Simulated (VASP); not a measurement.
Method: PBE GGA, VASP's PBE PAW potentials (set 64) (plane waves; VASP).

Input for VASP

File POSCAR:
```
Mg(AlGe)2
1
    4.0935600000     0.0000000000     0.0000000000
   -2.0467800000     3.5451270000     0.0000000000
    0.0000000000     0.0000000000     6.7541200000
Mg Al Ge
1 2 2
Direct
  0.0000000000   0.0000000000   0.0000000000
  0.6666670000   0.3333330000   0.3675900000
  0.3333330000   0.6666670000   0.6324100000
  0.6666670000   0.3333330000   0.7569500000
  0.3333330000   0.6666670000   0.2430500000
```

### INCAR
```
NELM = 100   # most electronic steps
ENCUT = 550
LWAVE = F
ALGO = Normal
SYSTEM = Mg(AlGe)2
EDIFF = 1E-6   # SCF stop (eV)
LCHARG = F
SIGMA = 0.1
ISIF = 2
PREC = Accurate
LREAL = F   # projection in real space or not
LASPH = T
ISMEAR = 1
LMAXMIX = 4
GGA = PE
```

File KPOINTS:
```
Automatic mesh
0
Gamma
8 8 4
0 0 0
```

POTCAR, in this order: Mg Al Ge_d (PBE.64 set). Program: vasp_std.

What VASP printed:

File OUTCAR:
```
 ion  position               nearest neighbor table
   1  0.000  0.000  0.000-   4 2.88   5 2.88   4 2.88   5 2.88   4 2.88   5 2.88   2 3.43   3 3.43
                             3 3.43   2 3.43   2 3.43   3 3.43
   2  0.667  0.333  0.368-   5 2.51   5 2.51   5 2.51   4 2.63   3 2.96   3 2.96   3 2.96   1 3.43
                             1 3.43   1 3.43
   3  0.333  0.667  0.632-   4 2.51   4 2.51   4 2.51   5 2.63   2 2.96   2 2.96   2 2.96   1 3.43
                             1 3.43   1 3.43
   4  0.667  0.333  0.757-   3 2.51   3 2.51   3 2.51   2 2.63   1 2.88   1 2.88   1 2.88
   5  0.333  0.667  0.243-   2 2.51   2 2.51   2 2.51   3 2.63   1 2.88   1 2.88   1 2.88
  LATTYP: Found a hexagonal cell.
 ALAT       =     4.0935600000
 C/A-ratio  =     1.6499379513
 Subroutine PRICEL returns:
 Original cell was already a primitive cell.
 Subroutine GETGRP returns: Found 12 space group operations
The static configuration has the point symmetry D_3d.
The dynamic configuration has the point symmetry D_3d.
 Subroutine INISYM returns: Found 12 space group operations
 Subroutine IBZKPT returns following result:
 Found     35 irreducible k-points:

 Following reciprocal coordinates:
            Coordinates               Weight
  0.000000  0.000000  0.000000      1.000000
  0.125000 -0.000000  0.000000      6.000000
  0.250000 -0.000000  0.000000      6.000000
  0.375000  0.000000  0.000000      6.000000
  0.500000 -0.000000  0.000000      3.000000
  0.125000  0.125000  0.000000      6.000000
  0.250000  0.125000  0.000000     12.000000
  0.375000  0.125000  0.000000     12.000000
  0.250000  0.250000  0.000000      6.000000
  0.375000  0.250000  0.000000      6.000000
  0.000000  0.000000  0.250000      2.000000
  0.125000 -0.000000  0.250000      6.000000
  0.000000  0.125000  0.250000      6.000000
  0.250000 -0.000000  0.250000      6.000000
  0.000000  0.250000  0.250000      6.000000
  0.375000  0.000000  0.250000      6.000000
  0.000000  0.375000  0.250000      6.000000
...
```

File OSZICAR:
```
       N       E                     dE             d eps       ncg     rms          rms(c)
DAV:   1     0.252439459201E+03    0.25244E+03   -0.18509E+04  1726   0.331E+03
DAV:   2     0.203405836321E+02   -0.23210E+03   -0.22767E+03  1564   0.685E+02
DAV:   3    -0.175536300133E+02   -0.37894E+02   -0.37414E+02  1870   0.167E+02
DAV:   4    -0.190573322294E+02   -0.15037E+01   -0.15028E+01  1786   0.372E+01
DAV:   5    -0.190938211746E+02   -0.36489E-01   -0.36486E-01  2032   0.621E+00    0.464E+00
DAV:   6    -0.185729586848E+02    0.52086E+00   -0.71377E-01  1914   0.372E+00    0.257E+00
DAV:   7    -0.184431801283E+02    0.12978E+00   -0.49169E-01  1770   0.369E+00    0.606E-01
DAV:   8    -0.184407092953E+02    0.24708E-02   -0.47238E-02  1822   0.205E+00    0.260E-01
DAV:   9    -0.184406418914E+02    0.67404E-04   -0.56751E-03  1822   0.573E-01    0.864E-02
DAV:  10    -0.184404821224E+02    0.15977E-03   -0.71246E-04  1742   0.201E-01    0.252E-02
DAV:  11    -0.184404990801E+02   -0.16958E-04   -0.94693E-05  1942   0.588E-02    0.119E-02
DAV:  12    -0.184404976716E+02    0.14085E-05   -0.12830E-05  1506   0.191E-02    0.345E-03
DAV:  13    -0.184404981838E+02   -0.51219E-06   -0.17833E-06  1500   0.102E-02
   1 F= -.18440498E+02 E0= -.18440124E+02  d E =-.112190E-02
```

**OUTCAR**
```
------------------------ aborting loop because EDIFF is reached ----------------------------------------
  FORCE on cell =-STRESS in cart. coord.  units (eV):
  Direction    XX          YY          ZZ          XY          YZ          ZX
  --------------------------------------------------------------------------------------
  Total        1.3417087      1.3417087      0.9563608      0.0000000      0.0000000      0.0000000
  in kB       21.9314365     21.9314371     15.6325788      0.0000000      0.0000000      0.0000000
  external PRESSURE =      19.8318175 kB  Pullay stress =       0.0000000 kB
  volume of cell :       98.02
      direct lattice vectors                 reciprocal lattice vectors
     4.093560000  0.000000000  0.000000000     0.244286147  0.141038671  0.000000000
    -2.046780000  3.545127000  0.000000000     0.000000000  0.282077342  0.000000000
     0.000000000  0.000000000  6.754120000     0.000000000  0.000000000  0.148057778
 POSITION                                       TOTAL-FORCE (eV/Angst)
 -----------------------------------------------------------------------------------
      0.00000      0.00000      0.00000         0.000000      0.000000      0.000000
      2.04678      1.18171      2.48275         0.000000     -0.000000      0.024006
     -0.00000      2.36342      4.27137        -0.000000      0.000000     -0.024006
      2.04678      1.18171      5.11253        -0.000000     -0.000000      0.295908
     -0.00000      2.36342      1.64159         0.000000      0.000000     -0.295908
 -----------------------------------------------------------------------------------
    total drift:                                0.000000     -0.000000      0.000000
  FREE ENERGIE OF THE ION-ELECTRON SYSTEM (eV)
  ---------------------------------------------------
  free  energy   TOTEN  =       -18.4404981838 eV

  energy  without entropy=      -18.4393762802  energy(sigma->0) =      -18.44012422
```
(Selected blocks of OUTCAR.)

The structure comes from a computed database's Al2MgGe2 entry (P-3m1); how it stands against other phases isn't given here. The cell was not relaxed at this level. The run is one of a series of settings (ENCUT = 550 against the base run), some of them coarse on purpose.
